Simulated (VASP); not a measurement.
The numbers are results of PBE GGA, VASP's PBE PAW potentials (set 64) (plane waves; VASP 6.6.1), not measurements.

VASP ran on this input.

INCAR:
```
ALGO  =  Fast
EDIFF  =  1E-6
ENCUT  =  400
GGA  =  PE
ISMEAR  =  0
ISPIN  =  2
ISYM  =  0
LASPH  =  T
LCHARG  =  F
LHYPERFINE  =  T
LMAXMIX  =  4
LORBIT  =  11
LREAL  =  Auto
LWAVE  =  F
MAGMOM  =  71*0.0282
NELECT  =  634.0
NELM  =  100
NELMIN  =  4
NUPDOWN  =  2
PREC  =  Normal
SIGMA  =  0.05
SYSTEM  =  AlZn35O35
```

### POSCAR
```
AlZn35O35
9.8646430
  0.4999999186  -0.8660254006   0.0000000000
  0.4999999186   0.8660254006   0.0000000000
  0.0000000000   0.0000000000   1.0730013680
Zn O Al
35 35 1
Cart
  0.1657380299  -0.0951522541   0.2676657415
  0.1676344426   0.0965391132   1.0706685556
  0.1664678589  -0.0940886502   0.8020752859
  0.1852746845   0.1085227207   0.5239216968
  0.3195266391   0.1996543696   0.2854477311
  0.3331813449   0.3834564363   1.0710611749
  0.3354836602   0.1911342446   0.7974963054
  0.3328107558   0.3617535233   0.5252910838
  0.4983311142   0.4809462349   0.2675978124
  0.5007954928   0.6729217640   1.0725313833
  0.4979234959   0.4799461529   0.8025169807
  0.5008644018   0.6727113307   0.5357077976
  0.3332444855  -0.3851681344   0.2694906845
  0.3320872782  -0.1923619914   0.0025028345
  0.3334466724  -0.3853415290   0.8077762102
  0.3314319097  -0.1907702491   0.5395260078
  0.4975733289  -0.0914631443   0.2693718687
  0.4959764956   0.0981065312   0.0057612169
  0.5015340930  -0.1020101385   0.8111590603
  0.6612967065   0.1917387926   0.2688939815
  0.6655555081   0.3853943298   0.0024747870
  0.6721903995   0.1936454225   0.8112878368
  0.6641125884   0.3854674178   0.5395380565
  0.4997815331  -0.6730856294   0.2686467479
  0.5005482740  -0.4819269567   0.0003512930
  0.5035964689  -0.6748000963   0.8031751958
  0.4996441576  -0.4809706568   0.5384096691
  0.6657077690  -0.3854302378   0.2688212294
  0.6667442891  -0.1935328059   0.0033705988
  0.6691692887  -0.3877941750   0.8035395056
  0.6707614407  -0.1958043600   0.5390109542
  0.8329195842  -0.0963509228   0.2675278905
  0.8341057481   0.0960179709   0.0030654594
  0.8342661895  -0.0971410606   0.8072316089
  0.8378286411   0.0938465082   0.5390337873
  0.1682241667  -0.0914562606   0.4720051628
  0.1636944169   0.0951160207   0.1997153012
  0.1669147276  -0.0965175656   1.0056370680
  0.1686464025   0.0967187199   0.7300152787
  0.3323487654   0.3872354955   0.2003897069
  0.3339212264   0.1918981589   1.0005720279
  0.3336300656   0.3830129738   0.7309556380
  0.4964323335   0.4769455297   0.4718155267
  0.4994851806   0.6735270621   0.2037619426
  0.4999266062   0.4806078446   1.0060258638
  0.5004138197   0.6730951960   0.7386423495
  0.3313439061  -0.3839408528   0.4741919299
  0.3340127042  -0.1918607224   0.2073250658
  0.3326600072  -0.3849621433   1.0107968221
  0.3344637466  -0.1928108502   0.7413443058
  0.5012670572  -0.0775408267   0.4812668060
  0.4896276290   0.1019231748   0.2111549872
  0.4997375980  -0.0949666447   1.0127523552
  0.5101474130   0.0901803330   0.7318284428
  0.6518387857   0.1819911513   0.4807430469
  0.6661662601   0.3836728457   0.2072555974
  0.6651088494   0.1914458742   1.0128071409
  0.6672690123   0.3837302205   0.7413952981
  0.5002251003  -0.6737187423   0.4731177381
  0.4986161346  -0.4806851581   0.2038506905
  0.4993944229  -0.6741954843   1.0066596702
  0.4997222751  -0.4812177455   0.7412633983
  0.6675268319  -0.3859918333   0.4733685766
  0.6626227179  -0.1900584910   0.2080183359
  0.6665375068  -0.3846731766   1.0070729832
  0.6678609743  -0.1940294918   0.7408575199
  0.8334457744  -0.0967136126   0.4714985192
  0.8290897932   0.0977827149   0.2076818112
  0.8328577895  -0.0964131736   1.0105218354
  0.8349347646   0.0954626457   0.7409287085
  0.5078676612   0.0923555400   0.5501409852
```

**KPOINTS**
```
K-points
0
gamma
1 1 1
```

POTCAR, in this order: Zn O Al (PBE.64 set). Program: vasp_gam. Read from the step before: WAVECAR.

The resulting files:

**OSZICAR**
```
       N       E                     dE             d eps       ncg     rms          rms(c)
DAV:   1    -0.313469413338E+03   -0.31347E+03   -0.22195E-05  2280   0.627E-02    0.580E-03
RMM:   2    -0.313469412895E+03    0.44215E-06   -0.97778E-06  1721   0.876E-03    0.390E-03
RMM:   3    -0.313469412511E+03    0.38407E-06   -0.18277E-06  1117   0.345E-03    0.133E-03
RMM:   4    -0.313469412349E+03    0.16236E-06   -0.62177E-07  1069   0.159E-03
   1 F= -.31346941E+03 E0= -.31346941E+03  d E =-.527625E-15  mag=     2.0000
```

**OUTCAR**
```
------------------------ aborting loop because EDIFF is reached ----------------------------------------
  FORCE on cell =-STRESS in cart. coord.  units (eV):
  Direction    XX          YY          ZZ          XY          YZ          ZX
  --------------------------------------------------------------------------------------
  Total      -16.0540567    -16.8150356    -16.7205149     -0.8717218     -1.1595576      2.1751482
  in kB      -28.8350310    -30.2018412    -30.0320705     -1.5657179     -2.0827060      3.9068298
  external PRESSURE =     -29.6896476 kB  Pullay stress =       0.0000000 kB
  volume of cell :      892.02
      direct lattice vectors                 reciprocal lattice vectors
     4.932320697 -8.543031406  0.000000000     0.101372159 -0.058527234  0.000000000
     4.932320697  8.543031406  0.000000000     0.101372159  0.058527234  0.000000000
     0.000000000  0.000000000 10.584775434     0.000000000  0.000000000  0.094475316
 POSITION                                       TOTAL-FORCE (eV/Angst)
 -----------------------------------------------------------------------------------
      1.63495     -0.93864      2.64043        -0.003030      0.006961     -0.001532
      1.65365      0.95232     10.56176        -0.001286      0.002590      0.001757
      1.64215     -0.92815      7.91219         0.006617     -0.005249     -0.005908
      1.82767      1.07054      5.16830        -0.014898     -0.007006      0.013151
      3.15202      1.96952      2.81584        -0.010344     -0.004112      0.000613
      3.28672      3.78266     10.56564        -0.003821     -0.007019      0.005890
      3.30943      1.88547      7.86702         0.003830     -0.005809      0.000530
      3.28306      3.56857      5.18181        -0.007684      0.011237      0.014540
      4.91586      4.74436      2.63976        -0.016229      0.000619     -0.002884
      4.94017      6.63813     10.58014         0.003965     -0.001214     -0.010502
      4.91184      4.73450      7.91654         0.011439      0.000411     -0.003602
      4.94085      6.63606      5.28457         0.022932     -0.007416     -0.007716
      3.28734     -3.79955      2.65843        -0.004514      0.008194     -0.009319
      3.27592     -1.89758      0.02469        -0.000214      0.006243      0.005014
      3.28933     -3.80126      7.96842         0.008773      0.000822     -0.007288
      3.26946     -1.88188      5.32223         0.003725     -0.000391     -0.004098
      4.90838     -0.90225      2.65726        -0.008939      0.004323      0.006180
      4.89263      0.96779      0.05683        -0.009313      0.004493      0.010634
      4.94745     -1.00629      8.00179         0.014925      0.002709      0.000014
      6.52346      1.89143      2.65254        -0.008117      0.000207      0.008756
      6.56547      3.80178      0.02441         0.001179     -0.000155      0.003648
      6.63092      1.91024      8.00306         0.000544     -0.007352     -0.001038
      6.55123      3.80250      5.32235         0.000156      0.002588     -0.001095
      4.93017     -6.63975      2.65010        -0.006766      0.000136     -0.006712
      4.93773     -4.75404      0.00347        -0.006537      0.000761     -0.007149
      4.96780     -6.65666      7.92304         0.012714      0.004837     -0.004934
      4.92881     -4.74460      5.31122         0.003333     -0.002021      0.000467
      6.56697     -3.80213      2.65183         0.000512      0.002292     -0.003787
      6.57719     -1.90913      0.03325        -0.007210     -0.007244     -0.004127
      6.60112     -3.82545      7.92663        -0.002192     -0.007569     -0.001249
      6.61682     -1.93154      5.31715         0.013062      0.003237      0.012900
      8.21645     -0.95047      2.63907         0.002976     -0.002730      0.003048
      8.22816      0.94718      0.03024        -0.000855      0.009490     -0.001421
      8.22974     -0.95826      7.96305         0.004658     -0.003285     -0.007434
      8.26488      0.92576      5.31738         0.011847     -0.021923      0.008694
      1.65947     -0.90218      4.65616         0.011966     -0.002637      0.002348
      1.61479      0.93829      1.97012        -0.007705      0.010263      0.000245
      1.64655     -0.95211      9.92025         0.000978      0.005693     -0.001376
      1.66364      0.95410      7.20134         0.010335      0.003802     -0.002230
      3.27850      3.81994      1.97677        -0.006081     -0.004574      0.003104
      3.29401      1.89301      9.87029         0.006333     -0.007197      0.006638
      3.29114      3.77829      7.21062         0.005554     -0.015478      0.001070
      4.89713      4.70490      4.65429         0.004879     -0.004419      0.004902
      4.92724      6.64410      2.01004         0.004245     -0.005042     -0.008024
      4.93160      4.74102      9.92409         0.000489     -0.002938      0.002134
      4.93640      6.63984      7.28644         0.008332     -0.002781     -0.011171
      3.26859     -3.78744      4.67773         0.001959      0.006295     -0.002023
      3.29492     -1.89264      2.04519        -0.011295      0.000630      0.007028
      3.28157     -3.79751      9.97115        -0.001977      0.003762      0.000393
      3.29937     -1.90201      7.31310         0.008072     -0.001632     -0.007878
      4.94482     -0.76491      4.74753        -0.011059      0.014980     -0.002953
      4.83000      1.00544      2.08297         0.001364      0.000332      0.004499
      4.92973     -0.93681      9.99044         0.002037      0.005689      0.000858
      5.03242      0.88960      7.21923        -0.006947      0.001503     -0.027176
      6.43016      1.79528      4.74236        -0.011896      0.000513     -0.003027
      6.57149      3.78480      2.04450        -0.005126      0.011088      0.006099
      6.56106      1.88855      9.99098        -0.008291     -0.003018      0.002210
      6.58237      3.78536      7.31360         0.005951     -0.004882     -0.008467
      4.93454     -6.64599      4.66714         0.002480     -0.000338      0.000985
      4.91867     -4.74179      2.01091         0.001777      0.000132     -0.006238
      4.92635     -6.65070      9.93034        -0.000608      0.002408     -0.001375
      4.92958     -4.74704      7.31230        -0.000746     -0.002833     -0.015448
      6.58491     -3.80767      4.66961        -0.001385     -0.000442     -0.003948
      6.53654     -1.87486      2.05203         0.000218      0.001045      0.006107
      6.57515     -3.79466      9.93442        -0.005226      0.006404      0.002878
      6.58821     -1.91403      7.30829         0.001174     -0.008890      0.005649
      8.22165     -0.95405      4.65116         0.003503      0.000186      0.004468
      8.17867      0.96459      2.04871        -0.000593      0.004637      0.005728
      8.21584     -0.95108      9.96844        -0.006113     -0.001407      0.006451
      8.23633      0.94170      7.30900         0.009791      0.004993      0.003274
      5.00993      0.91105      5.42694        -0.021628      0.002499      0.020224
 -----------------------------------------------------------------------------------
    total drift:                                0.030883     -0.013872     -0.011374
  FREE ENERGIE OF THE ION-ELECTRON SYSTEM (eV)
  ---------------------------------------------------
  free  energy   TOTEN  =      -313.4694123489 eV

  energy  without entropy=     -313.4694123489  energy(sigma->0) =     -313.46941235

 total charge

# of ion       s       p       d       tot
------------------------------------------
    1        0.454   0.457   9.891  10.802
    2        0.452   0.453   9.889  10.795
    3        0.451   0.447   9.888  10.786
    4        0.473   0.388   9.824  10.684
    5        0.517   0.390   9.818  10.724
    6        0.452   0.453   9.889  10.793
    7        0.451   0.438   9.881  10.770
    8        0.472   0.388   9.824  10.684
    9        0.454   0.458   9.891  10.803
   10        0.451   0.450   9.889  10.789
   11        0.451   0.448   9.888  10.787
   12        0.449   0.436   9.882  10.767
   13        0.454   0.455   9.891  10.800
...
```
(Selected blocks of OUTCAR.)

At this cut-off the stress carries a Pulay error, which pulls relaxed volumes low. The cell is charged, with a uniform compensating background.  The supercell is sampled at Γ alone, which is coarse: total energies, pressure and levels can be off, energies of defects by several tenths of an eV.

The cell is a supercell with a defect, built from ZnO (wurtzite): Al_Zn-vac_O, charge -1. NUPDOWN holds the total moment at 2 μB (a triplet), so the energy and forces are those of this imposed spin state, which needn't be the ground state; the singlet has to be run for comparison.
